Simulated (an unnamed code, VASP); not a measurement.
## LuTeCl: VASP beside the unnamed code

```
Lu Te Cl
1.0
     4.14678    0.00000    0.00000
    -2.07339    3.42021    0.00000
     0.00000    0.00000   32.00000
Lu Te Cl
1 1 1
Cartesian
  0.0000 0.0137 15.9801
  0.0000 2.3592 17.7535
  0.0000 2.1874 14.2664
```

Change from the starting cell: strain along x +0.050, atoms relaxed.

Alike in both runs: functional PBE; dispersion D3(BJ); k mesh 9 × 9 × 1; occupations gaussian, width 0.02 eV; no spin polarisation.

The unnamed code relaxed the structure, and its values are those at the end. VASP's run is a single point on that final structure, the one shown.

```csv
,VASP,unnamed code
version,VASP 6.6.1,unnamed code
potentials or method,"VASP PAW PBE potentials, release 64 (Lu, Te, Cl)","scalar-relativistic, plane waves, PAW"
plane-wave cutoff (eV),520,420
valence electrons in the cell,38,48
```

The unnamed code gave:

| Quantity | Value |
| --- | --- |
| gap on the k mesh at the Fermi level (eV) | 1.17 |
| least direct gap on the mesh (eV) | 1.61 |
| rms of the force components (eV/Å) | 0.000 |

**Question.** Which values does VASP return?

**Answer.** gap on the k mesh at the Fermi level (eV): 1.17; least direct gap on the mesh (eV): 1.61; rms of the force components (eV/Å): 0.016.

The two sets of potentials don't hold the same shells in valence. The unnamed code warned: «stress_scf_threshold_loose».

Caveats: spin-orbit coupling is left out, which moves the levels of the heavy elements.

Time and hardware:

- unnamed code: 149 s of wall time on 2 threads of an Arm Neoverse V1, started by `dft run input.yaml --threads 2 --pin off --max-ram 4096MiB --backend cpu --events-out ev --progress --plain --runs-dir out`.

Each time is that of a single run on a shared host, so it is rough. The unnamed code's time covers its whole relaxation, of 7 steps. The unnamed code was a development build. These times show the scale of the cost.
